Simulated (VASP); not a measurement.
# Band edges against the vacuum: InAs(110)

Where do the bulk band edges lie against the vacuum outside InAs(110)?

Calculated with VASP 6.6.1; r2SCAN; plane waves and PAW (In, As).

### 1. The structure

It takes space group F-43m (No. 216, cubic). The conventional cell has a = 6.060 Å, b = 6.060 Å, c = 6.060 Å, α = 90.00°, β = 90.00°, γ = 90.00°. In has 4 As at 2.62 Å nearest. Nearest to As lie 4 In at 2.62 Å. Farther neighbours are not listed.

### 2. Relaxing the bulk crystal

First cell and atoms are relaxed at a raised cutoff, so that later runs start from this functional's own cell.

Input file INCAR:

```
SYSTEM = InAs
PREC = Accurate
ENCUT = 350
EDIFF = 1E-06
NELM = 120
ISMEAR = 0
SIGMA = 0.03
LREAL = .FALSE.
ALGO = Normal
METAGGA = R2SCAN
LASPH = .TRUE.
NBANDS = 10
LORBIT = 11
LWAVE = .FALSE.
LCHARG = .FALSE.
KPAR = 4
IBRION = 2
NSW = 40
ISIF = 3
EDIFFG = -0.02
POTIM = 0.4
```

Input file POSCAR:

```
InAs
1.0
    0.0000000000      3.0300000000      3.0300000000
    3.0300000000      0.0000000000      3.0300000000
    3.0300000000      3.0300000000      0.0000000000
In As
1 1
Direct
    0.0000000000      0.0000000000      0.0000000000
    0.2500000000      0.2500000000      0.2500000000
```

Input file KPOINTS:

```
Automatic mesh
0
Gamma
5 5 5
0 0 0
```

The projector-augmented-wave data sets are In and As (PBE family, release 64).

The run is started by

```console
mpirun -np 4 vasp_std
```

The program printed:

```text
[banner, memory and clock lines left out]
running    4 mpi-ranks, on    1 nodes
 distrk:  each k-point on    1 cores,    4 groups
 distr:  one band on    1 cores,    1 groups

 POSCAR found type information on POSCAR InAs
 POSCAR found :  2 types and       2 ions
|                                                                             |
|               ----> ADVICE to this user running VASP <----                  |
|                                                                             |
|     You enforced a specific xc type in the INCAR file but a different       |
|     [... a line on the potential file left out ...]
|     I HOPE YOU KNOW WHAT YOU ARE DOING!                                     |
|                                                                             |

 LDA part: xc-table for (None), standard interpolation
 POSCAR, INCAR and KPOINTS ok, starting setup
 FFT: planning ... GRIDC
 FFT: planning ... GRID_SOFT
 FFT: planning ... GRID
 WAVECAR not read
 entering main loop
       N       E                     dE             d eps       ncg     rms          rms(c)
DAV:   1    -0.151410153424E+02   -0.15141E+02   -0.24712E+03   200   0.460E+02
DAV:   2    -0.380282187574E+02   -0.22887E+02   -0.22336E+02   272   0.826E+01
DAV:   3    -0.389649093241E+02   -0.93669E+00   -0.93562E+00   240   0.180E+01
DAV:   4    -0.389700688280E+02   -0.51595E-02   -0.51591E-02   230   0.159E+00
DAV:   5    -0.389700930719E+02   -0.24244E-04   -0.24243E-04   238   0.107E-01    0.450E+00
DAV:   6    -0.379940195440E+02    0.97607E+00   -0.64552E-01   200   0.387E+00    0.280E+00
DAV:   7    -0.379752106405E+02    0.18809E-01   -0.25721E-01   234   0.213E+00    0.817E-01
DAV:   8    -0.379759428315E+02   -0.73219E-03   -0.11326E-02   216   0.590E-01    0.222E-01
DAV:   9    -0.379763734248E+02   -0.43059E-03   -0.10208E-03   254   0.235E-01    0.139E-01
DAV:  10    -0.379763063125E+02    0.67112E-04   -0.58945E-05   220   0.503E-02    0.323E-02
DAV:  11    -0.379763229305E+02   -0.16618E-04   -0.25634E-05   212   0.380E-02    0.799E-03
DAV:  12    -0.379763236325E+02   -0.70201E-06   -0.59657E-07   176   0.349E-03
   1 F= -.37976324E+02 E0= -.37976324E+02  d E =-.379763E+02
 curvature:   0.00 expect dE= 0.000E+00 dE for cont linesearch  0.000E+00
 trial: gam= 0.00000 g(F)=  0.342E-46 g(S)=  0.345E-01 ort = 0.000E+00 (trialstep = 0.100E+01)
 search vector abs. value=  0.345E-01
 bond charge predicted
       N       E                     dE             d eps       ncg     rms          rms(c)
DAV:   1    -0.380035196312E+02   -0.27197E-01   -0.54437E-01   202   0.330E+00    0.809E-01
DAV:   2    -0.379922830280E+02    0.11237E-01   -0.38106E-02   206   0.945E-01    0.391E-01
DAV:   3    -0.379891943804E+02    0.30886E-02   -0.11660E-02   200   0.501E-01    0.157E-01
DAV:   4    -0.379888312821E+02    0.36310E-03   -0.53556E-04   210   0.128E-01    0.900E-02
DAV:   5    -0.379887689642E+02    0.62318E-04   -0.16103E-04   210   0.695E-02    0.475E-02
DAV:   6    -0.379887731622E+02   -0.41980E-05   -0.52710E-06   212   0.158E-02    0.196E-02
DAV:   7    -0.379887717533E+02    0.14089E-05   -0.77481E-07   204   0.588E-03    0.278E-03
DAV:   8    -0.379887717948E+02   -0.41548E-07   -0.35992E-08   108   0.126E-03
   2 F= -.37988772E+02 E0= -.37988563E+02  d E =-.124482E-01
 trial-energy change:   -0.012448  1 .order   -0.014290   -0.034533    0.005953
 step:   0.8111(harm=  0.8530)  dis= 0.00000  next Energy=   -37.989346 (dE=-0.130E-01)
 bond charge predicted
       N       E                     dE             d eps       ncg     rms          rms(c)
DAV:   1    -0.379897926517E+02   -0.10209E-02   -0.20142E-02   202   0.634E-01    0.147E-01
DAV:   2    -0.379894657109E+02    0.32694E-03   -0.11279E-03   206   0.170E-01    0.735E-02
DAV:   3    -0.379893662846E+02    0.99426E-04   -0.38685E-04   200   0.925E-02    0.341E-02
DAV:   4    -0.379893598852E+02    0.63994E-05   -0.21728E-05   210   0.245E-02    0.187E-02
DAV:   5    -0.379893613345E+02   -0.14493E-05   -0.57290E-06   208   0.133E-02    0.974E-03
DAV:   6    -0.379893616043E+02   -0.26975E-06   -0.20124E-07   106   0.316E-03
   3 F= -.37989362E+02 E0= -.37989196E+02  d E =-.130380E-01
 curvature:  -0.39 expect dE=-0.569E-06 dE for cont linesearch -0.569E-06
 trial: gam= 0.00000 g(F)=  0.998E-46 g(S)=  0.145E-05 ort =-0.224E-03 (trialstep = 0.962E+00)
 search vector abs. value=  0.145E-05
 reached required accuracy - stopping structural energy minimisation
```

The job ended after 40 s (4 MPI ranks of Intel Xeon Platinum 8488C (Sapphire Rapids), shared host; peak memory 0.61 GiB).

Lines that name or quote the potential files are left out of all logs, and their timing lines are given in words.

OUTCAR, selected parts (step 2):

```text
ion  position               nearest neighbor table
   1  0.000  0.000  0.000-   2 2.62   2 2.62   2 2.62   2 2.62
   2  0.250  0.250  0.250-   1 2.62   1 2.62   1 2.62   1 2.62

  LATTYP: Found a face centered cubic cell.
 ALAT       =     6.0600000000

 Subroutine GETGRP returns: Found 24 space group operations
 (whereof 24 operations were pure point group operations)

The static configuration has the point symmetry T_d .

 Found     10 irreducible k-points:

   k-points           NKPTS =     10   k-points in BZ     NKDIM =     10   number of bands    NBANDS=     10

   dimension x,y,z NGX =    28 NGY =   28 NGZ =   28
   dimension x,y,z NGXF=    56 NGYF=   56 NGZF=   56

   ENCUT  =  350.0 eV  25.72 Ry    5.07 a.u.   6.54  6.54  6.54*2*pi/ulx,y,z

   NELECT =       8.0000    total number of electrons

 k-points in reciprocal lattice and weights: Automatic mesh
   0.00000000  0.00000000  0.00000000       0.008
   0.20000000  0.00000000  0.00000000       0.064
   0.40000000  0.00000000  0.00000000       0.064
   0.20000000  0.20000000  0.00000000       0.048
   0.40000000  0.20000000  0.00000000       0.192
  -0.40000000  0.20000000  0.00000000       0.192
  -0.20000000  0.20000000  0.00000000       0.096
   0.40000000  0.40000000  0.00000000       0.048
  -0.40000000  0.40000000  0.00000000       0.096
  -0.40000000  0.40000000  0.20000000       0.192

 average (electrostatic) potential at core
       1 -43.0335       2 -55.6095

 E-fermi :   2.7411

 k-point     1 :       0.0000    0.0000    0.0000
  band No.  band energies     occupation
      1      -9.2898      2.00000
      2       2.7161      1.76022
      3       2.7161      1.76008
      4       2.7161      1.76007
      5       2.7487      0.71963
      6       6.9925      0.00000
      7       6.9925      0.00000
      8       6.9925      0.00000
      9      10.6088      0.00000
     10      12.6240      0.00000

 k-point     2 :       0.2000    0.0000    0.0000
  band No.  band energies     occupation
      1      -8.9513      2.00000
      2      -0.2161      2.00000
      3       2.3201      2.00000
      4       2.3201      2.00000
      5       4.2402      0.00000
      6       7.5478      0.00000
      7       7.5478      0.00000
      8       7.6302      0.00000
      9      11.5819      0.00000
    ...

 k-point     3 :       0.4000    0.0000    0.0000
  band No.  band energies     occupation
      1      -8.2195      2.00000
      2      -2.5480      2.00000
      3       1.8371      2.00000
      4       1.8371      2.00000
      5       4.0067      0.00000
      6       7.7773      0.00000
      7       7.7773      0.00000
      8       9.7202      0.00000
      9      11.5202      0.00000
    ...

  Total       -0.0050060     -0.0050060     -0.0050060     -0.0000000     -0.0000000     -0.0000000
  in kB       -0.1390546     -0.1390546     -0.1390546     -0.0000000     -0.0000000     -0.0000000
  external PRESSURE =      -0.1390546 kB  Pullay stress =       0.0000000 kB

  energy-cutoff  :      350.00
  volume of cell :       57.68
      direct lattice vectors                 reciprocal lattice vectors
    -0.000000000  3.066630578  3.066630578    -0.163045397  0.163045397  0.163045397
     3.066630578  0.000000000  3.066630578     0.163045397 -0.163045397  0.163045397
     3.066630578  3.066630578 -0.000000000     0.163045397  0.163045397 -0.163045397

 POSITION                                       TOTAL-FORCE (eV/Angst)
 -----------------------------------------------------------------------------------
      0.00000      0.00000      0.00000        -0.000000     -0.000000      0.000000
      1.53332      1.53332      1.53332         0.000000      0.000000     -0.000000
 -----------------------------------------------------------------------------------
    total drift:                               -0.000001     -0.000001     -0.000001

  FREE ENERGIE OF THE ION-ELECTRON SYSTEM (eV)
  ---------------------------------------------------
  free  energy   TOTEN  =       -37.9893616043 eV

  energy  without entropy=      -37.9890310324  energy(sigma->0) =      -37.98919632

 reached required accuracy - stopping structural energy minimisation

 total charge
# of ion       s       p       d       tot
------------------------------------------
    1        1.141   1.324   0.205   2.670
    2        1.215   1.598   0.017   2.830
--------------------------------------------------
tot          2.356   2.922   0.222   5.500

[... 3 further parts left out ...]
```

CONTCAR:

```
InAs
   1.00000000000000
    -0.0000000000000000    3.0666305775947236    3.0666305775947236
     3.0666305775947236    0.0000000000000000    3.0666305775947236
     3.0666305775947236    3.0666305775947236   -0.0000000000000000
  In              As
     1     1
Direct
     0.0000000000000000    0.0000000000000000    0.0000000000000000
     0.2500000000000000    0.2500000000000000    0.2500000000000000
```

The PAW data sets were made with PBE, which is usual practice but a small mismatch for other functionals. The data set In keeps the semicore shell frozen, which is cheaper and a little less accurate. The run keeps the 24 symmetry operations of its start, so it cannot find a distortion of lower symmetry.

Relaxation path:

```
step  energy less that of the first step (eV)  largest force (eV/Å)  pressure (GPa)  volume (Å³)
   1                                   0.0000                0.0000            2.22        55.64
   2                                  -0.0124                0.0000           -0.37        58.16
   3                                  -0.0130                0.0000           -0.01        57.68
```

```
conventional cell, symmetrised  before  after  change
                         a (Å)   6.060  6.133  +1.2 %
                         b (Å)   6.060  6.133  +1.2 %
                         c (Å)   6.060  6.133  +1.2 %
              volume (Å³/atom)   27.82  28.84  +3.7 %
```

The relaxed structure:

```xyz
2
Lattice="0.0000 3.0666 3.0666 3.0666 0.0000 3.0666 3.0666 3.0666 0.0000" Properties=species:S:1:pos:R:3 pbc="T T T"
In    0.0000    0.0000    0.0000
As    1.5333    1.5333    1.5333
```

This step gave:

| Quantity | Value |
| --- | --- |
| electronic cycles | 26 |
| electrons | 8 |
| free energy (TOTEN) | -37.99 eV |
| energy at zero smearing | -37.99 eV |
| Fermi energy | 2.741 eV |

The run ended after 3 ionic steps, 0.013 eV below its first step, once forces and stress met EDIFFG = -0.02.

### 3. Band edges of the bulk

A static bulk run at the slab's cutoff gives the band edges and the core potentials that tie them to the slab.

Input file INCAR:

```
SYSTEM = InAs
PREC = Normal
ENCUT = 320
EDIFF = 1E-06
NELM = 120
ISMEAR = 0
SIGMA = 0.03
LREAL = .FALSE.
ALGO = Normal
METAGGA = R2SCAN
LASPH = .TRUE.
NBANDS = 10
LORBIT = 11
LWAVE = .FALSE.
LCHARG = .FALSE.
KPAR = 4
```

Input file POSCAR:

```
InAs
1.0
    0.0000000000      3.0666305776      3.0666305776
    3.0666305776      0.0000000000      3.0666305776
    3.0666305776      3.0666305776      0.0000000000
In As
1 1
Direct
    0.0000000000      0.0000000000      0.0000000000
    0.2500000000      0.2500000000      0.2500000000
```

Input file KPOINTS:

```
Automatic mesh
0
Gamma
12 12 12
0 0 0
```

The run is started by

```console
mpirun -np 4 vasp_std
```

The program printed:

```text
[banner, memory and clock lines left out]
running    4 mpi-ranks, on    1 nodes
 distrk:  each k-point on    1 cores,    4 groups
 distr:  one band on    1 cores,    1 groups

 POSCAR found type information on POSCAR InAs
 POSCAR found :  2 types and       2 ions
 [... a notice as in an earlier step ...]

 LDA part: xc-table for (None), standard interpolation
 POSCAR, INCAR and KPOINTS ok, starting setup
 FFT: planning ... GRIDC
 FFT: planning ... GRID_SOFT
 FFT: planning ... GRID
 WAVECAR not read
 entering main loop
       N       E                     dE             d eps       ncg     rms          rms(c)
DAV:   1    -0.168320959711E+02   -0.16832E+02   -0.24307E+03  1456   0.429E+02
DAV:   2    -0.381596179109E+02   -0.21328E+02   -0.20656E+02  1896   0.802E+01
DAV:   3    -0.390324625080E+02   -0.87284E+00   -0.87175E+00  1766   0.174E+01
DAV:   4    -0.390374540607E+02   -0.49916E-02   -0.49910E-02  1694   0.153E+00
DAV:   5    -0.390374775155E+02   -0.23455E-04   -0.23455E-04  1756   0.105E-01    0.424E+00
DAV:   6    -0.380431796108E+02    0.99430E+00   -0.62628E-01  1476   0.375E+00    0.265E+00
DAV:   7    -0.380308489793E+02    0.12331E-01   -0.23996E-01  1702   0.203E+00    0.785E-01
DAV:   8    -0.380318781061E+02   -0.10291E-02   -0.11402E-02  1626   0.567E-01    0.208E-01
DAV:   9    -0.380323007331E+02   -0.42263E-03   -0.12342E-03  1728   0.246E-01    0.147E-01
DAV:  10    -0.380322268137E+02    0.73919E-04   -0.83213E-05  1568   0.590E-02    0.312E-02
DAV:  11    -0.380322435090E+02   -0.16695E-04   -0.25636E-05  1552   0.382E-02    0.101E-02
DAV:  12    -0.380322446948E+02   -0.11858E-05   -0.34707E-07  1268   0.315E-03    0.353E-03
DAV:  13    -0.380322451108E+02   -0.41603E-06   -0.97321E-08   830   0.201E-03
   1 F= -.38032245E+02 E0= -.38032235E+02  d E =-.211596E-04
```

The job ended after 19 s (4 MPI ranks; peak memory 0.54 GiB).

OUTCAR, selected parts (step 3):

```text
  LATTYP: Found a face centered cubic cell.
 ALAT       =     6.1332611552

The static configuration has the point symmetry T_d .

 Found     72 irreducible k-points:

   k-points           NKPTS =     72   k-points in BZ     NKDIM =     72   number of bands    NBANDS=     10

   dimension x,y,z NGX =    20 NGY =   20 NGZ =   20
   dimension x,y,z NGXF=    40 NGYF=   40 NGZF=   40

   ENCUT  =  320.0 eV  23.52 Ry    4.85 a.u.   6.33  6.33  6.33*2*pi/ulx,y,z

   NELECT =       8.0000    total number of electrons

 E-fermi :   2.7266

 k-point     1 :       0.0000    0.0000    0.0000
  band No.  band energies     occupation
      1      -9.3079      2.00000
      2       2.6991      1.80461
      3       2.6991      1.80450
      4       2.6991      1.80448
      5       2.7381      0.58642
      6       6.9870      0.00000
      7       6.9870      0.00000
      8       6.9870      0.00000
      9      10.6092      0.00000
     10      12.6190      0.00000

 k-point     2 :       0.0833    0.0000    0.0000
  band No.  band energies     occupation
      1      -9.2468      2.00000
      2       1.5209      2.00000
      3       2.6136      2.00000
      4       2.6136      2.00000
      5       3.6827      0.00000
      6       7.0021      0.00000
      7       7.1177      0.00000
      8       7.1177      0.00000
      9      11.0424      0.00000
    ...

  Total       -0.0237349     -0.0237349     -0.0237349     -0.0000000      0.0000000     -0.0000000
  in kB       -0.6593017     -0.6593017     -0.6593017     -0.0000000      0.0000000     -0.0000000
  external PRESSURE =      -0.6593017 kB  Pullay stress =       0.0000000 kB

  energy-cutoff  :      320.00
  volume of cell :       57.68
      direct lattice vectors                 reciprocal lattice vectors
     0.000000000  3.066630578  3.066630578    -0.163045397  0.163045397  0.163045397
     3.066630578  0.000000000  3.066630578     0.163045397 -0.163045397  0.163045397
     3.066630578  3.066630578  0.000000000     0.163045397  0.163045397 -0.163045397

 POSITION                                       TOTAL-FORCE (eV/Angst)
 -----------------------------------------------------------------------------------
      0.00000      0.00000      0.00000         0.000000     -0.000000     -0.000000
      1.53332      1.53332      1.53332        -0.000000      0.000000      0.000000
 -----------------------------------------------------------------------------------
    total drift:                               -0.000007     -0.000007     -0.000007

  FREE ENERGIE OF THE ION-ELECTRON SYSTEM (eV)
  ---------------------------------------------------
  free  energy   TOTEN  =       -38.0322451108 eV

  energy  without entropy=      -38.0322239512  energy(sigma->0) =      -38.03223453

 total charge
# of ion       s       p       d       tot
------------------------------------------
    1        1.147   1.322   0.203   2.672
    2        1.219   1.590   0.017   2.826
--------------------------------------------------
tot          2.366   2.911   0.220   5.498

[... 1 part as in an earlier step ...]

[... 7 further parts left out ...]
```

The gap is read on the k-mesh alone, so it is an upper bound where the band edges lie off the mesh. The gap is under twice the smearing width, so the edge states are partly filled and the run can't tell a small gap from a semimetal.

This step gave:

| Property | Result |
| --- | --- |
| electronic cycles | 13 |
| free energy (TOTEN) | -38.03 eV |
| Fermi energy | 2.727 eV |
| metallic | no |
| gap on the k-mesh | 0.03900 eV |
| least direct gap on the k-mesh | 0.03900 eV |

(Continued in part 2 of 3.)

[Lines on the potential files, build, host, timing and source positions are cut from VASP's logs without a mark.]

[Logs are printed without paths, hosts, clocks, repeated set-up lines and the standing remarks that a program may print on its own settings, such as how far it seeks lower states.]

[Hosts, paths, dates, database ids (printed as entryN), source tags and the programs' standing remarks are cut or masked in the printed files.]

[Runs that stopped without an error message from VASP are left out.]

[In band tables of VASP the shares of atoms and orbitals are scaled to a sum of 1 inside the atoms' spheres.]
